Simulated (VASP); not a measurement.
Here is the system:

```
CELL_PARAMETERS angstrom
      3.63032     0.00000     0.00000
      0.00000     5.13404     0.00000
      0.00000     0.00000    25.81549
ATOMIC_POSITIONS crystal
  Sr 0.00000 0.00000 0.32422
  Sr 0.50000 0.50000 0.39453
  Sr 0.00000 0.00000 0.46484
  Sr 0.50000 0.50000 0.53516
  Sr 0.00000 0.00000 0.60547
  Sr 0.50000 0.50000 0.67578
  O  0.50000 0.00000 0.39453
  O  0.00000 0.50000 0.32422
  O  0.50000 0.00000 0.53516
  O  0.00000 0.50000 0.46484
  O  0.50000 0.00000 0.67578
  O  0.00000 0.50000 0.60547
```

The numbers are results of PBEsol GGA, VASP's PBE PAW potentials (set 64) (plane waves; VASP 6.6.1), not measurements. Numerical set-up: PREC = Normal, EDIFF = 1E-5, 450 eV cut-off, 6×4×1 Γ-centred mesh, Gaussian smearing of 0.050 eV, potentials Sr_sv O.

At this cut-off the stress carries a Pulay error, which pulls relaxed volumes low.

### Question
The ions are relaxed. Predict the relaxed structure.

### Answer

```
CELL_PARAMETERS angstrom
      3.63032     0.00000     0.00000
      0.00000     5.13404     0.00000
      0.00000     0.00000    25.81549
ATOMIC_POSITIONS crystal
  Sr 0.00000 0.00000 0.32707
  Sr 0.50000 0.50000 0.39199
  Sr 0.00000 0.00000 0.46547
  Sr 0.50000 0.50000 0.53453
  Sr 0.00000 0.00000 0.60801
  Sr 0.50000 0.50000 0.67293
  O  0.50000 0.00000 0.38803
  O  0.00000 0.50000 0.33199
  O  0.50000 0.00000 0.53110
  O  0.00000 0.50000 0.46890
  O  0.50000 0.00000 0.66801
  O  0.00000 0.50000 0.61197
```

### Question
How much energy does the relaxation gain?

### Answer
The energy (σ→0) changes by -40.5 meV/atom, in 16 ionic steps.

```csv
step,E(σ→0) (eV),max force (eV/Å),pressure (GPa),volume (Å³)
1,-72.5101,0.939,-1.84,481.15
2,-72.7327,0.690,-1.62,481.15
3,-72.9077,0.838,-0.61,481.15
4,-72.9280,0.475,-0.97,481.15
5,-72.9286,0.478,-0.93,481.15
6,-72.9676,0.178,-0.74,481.15
7,-72.9682,0.208,-0.73,481.15
8,-72.9819,0.131,-0.75,481.15
9,-72.9905,0.167,-0.77,481.15
10,-72.9947,0.047,-0.75,481.15
11,-72.9948,0.032,-0.75,481.15
12,-72.9949,0.034,-0.75,481.15
13,-72.9952,0.033,-0.74,481.15
14,-72.9952,0.043,-0.73,481.15
15,-72.9954,0.038,-0.72,481.15
16,-72.9958,0.023,-0.70,481.15
```

The cell is a thin slab with vacuum, built from SrO (rock salt): (110) face.
